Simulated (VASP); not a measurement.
```
CELL_PARAMETERS angstrom
      0.00000     2.91513     2.91513
      2.91513     0.00000     2.91513
      2.91513     2.91513     0.00000
ATOMIC_POSITIONS crystal
  Al 0.00000 0.00000 0.00000
  As 0.25000 0.25000 0.25000
```

Level of theory: RPBE GGA, VASP's PBE PAW potentials (set 64) (plane waves; VASP). Numerical set-up: 520 eV cut-off, 8×8×8 Γ-centred mesh, Gaussian smearing of 0.050 eV, potentials Al As.

The job: AlAs (zinc blende), 2 atoms, RPBE, static run, 520 eV, 8×8×8 Γ-centred mesh. Roughly how much core time does it take on a busy server core?

About 8 core-seconds (one run on a shared machine, a rough figure). It had 29 irreducible k-points, 8 bands, up to 1363 plane waves and 14 electronic steps.

The compound is AlAs in the zinc blende structure. This cell is one point of a volume scan, at 1.03 of the reference volume.
